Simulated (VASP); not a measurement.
Computed with PBE GGA, VASP's PBE PAW potentials (set 64) (plane waves; VASP).

VASP input:

**KPOINTS**
```
Automatic mesh
0
Gamma
9 9 9
0.5 0.5 0.5
```

### INCAR
```
ALGO  =  Normal
EDIFF  =  1E-6
ENCUT  =  300
GGA  =  PE
ISIF  =  2
ISMEAR  =  0
LASPH  =  .True.
LCHARG  =  .False.
LMAXMIX  =  4
LREAL  =  .False.
LWAVE  =  .False.
NELM  =  100
PREC  =  Accurate
SIGMA  =  0.136
SYSTEM  =  RuAl
```

### POSCAR
```
RuAl
1
    2.9900000000     0.0000000000     0.0000000000
    0.0000000000     2.9900000000     0.0000000000
    0.0000000000     0.0000000000     2.9900000000
Al Ru
1 1
Direct
  0.4968740000   0.5033170000   0.4972960000
  0.0031260000  -0.0033170000   0.0027040000
```

POTCAR, in this order: Al Ru_pv (PBE.64 set). Program: vasp_std.

Q: What will the output report for the number of irreducible k-points (NKPTS), largest plane-wave count, number of space-group operations, FFT grid (NGX, NGY, NGZ)?

A: 
number of irreducible k-points (NKPTS): 365
largest plane-wave count: 326
number of space-group operations: 1
FFT grid (NGX, NGY, NGZ): 18 × 18 × 18

The structure is a typed RuAl crystal. The cell was not relaxed at this level, atoms are displaced from their ideal sites. The electron count is odd and the run is not spin-polarised, which forces a metal.
